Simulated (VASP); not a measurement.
All values below come from PBEsol GGA, VASP's PBE PAW potentials (set 64) (plane waves; VASP).

Input for VASP

INCAR:
```
SYSTEM = Bi
PREC = Accurate
ENCUT = 500
EDIFF = 1E-6
NELM = 100
ALGO = Normal
LREAL = .FALSE.
LASPH = .TRUE.
ISMEAR = 1
SIGMA = 0.1
GGA = PS
LMAXMIX = 4
LWAVE = .FALSE.
LCHARG = .FALSE.
IBRION = 2
ISIF = 3
NSW = 40
EDIFFG = -0.02
PSTRESS = 50
```

### KPOINTS
```
Automatic mesh
0
G
 10 10 10
```

File POSCAR:
```
Bi
1.0
  3.9076206897  -2.2106672635  -0.0466464860
  3.9076206897   2.2106672635  -0.0466464860
  2.7003503802   0.0000000000   3.5870368043
Bi
2
Cartesian
  2.5335395340  -0.0000000000   0.8417536860
  7.9820522256   0.0000000000   2.6519901463
```

POTCAR, in this order: Bi_d (PBE.64 set). Program: vasp_std.

Unless said otherwise, spin-orbit coupling is left out, though it shifts the bands of the heavy elements here.

Estimate the energy per atom (σ→0) and band gap (on the k-mesh).

```yaml
energy per atom (σ→0): -4260 meV/atom
band gap (on the k-mesh): none (metal, semimetal or under 0.01 eV)
```

**OSZICAR**
```
...
DAV:   4    -0.850037979340E+01   -0.78372E+00   -0.77943E+00  5044   0.305E+01
DAV:   5    -0.853863658543E+01   -0.38257E-01   -0.38255E-01  5846   0.613E+00    0.108E+00
DAV:   6    -0.852610853795E+01    0.12528E-01   -0.25734E-02  5443   0.189E+00    0.617E-01
DAV:   7    -0.852066210713E+01    0.54464E-02   -0.13093E-02  5639   0.154E+00    0.118E-01
DAV:   8    -0.852057159389E+01    0.90513E-04   -0.13415E-03  4869   0.492E-01    0.151E-02
DAV:   9    -0.852057367449E+01   -0.20806E-05   -0.59322E-05  6407   0.818E-02    0.778E-03
DAV:  10    -0.852057282661E+01    0.84789E-06   -0.29411E-06  3888   0.156E-02
   1 F= -.65691724E+01 E0= -.65693128E+01  d E =-.656917E+01
```

This is Bi held in the A7 structure, relaxed first under an external pressure of 5 GPa. Real bismuth has changed to other phases by this pressure, so the cell is a hypothetical compressed A7 phase. F and E0 in the last line of OSZICAR include the pressure–volume term; the energy per atom doesn't.
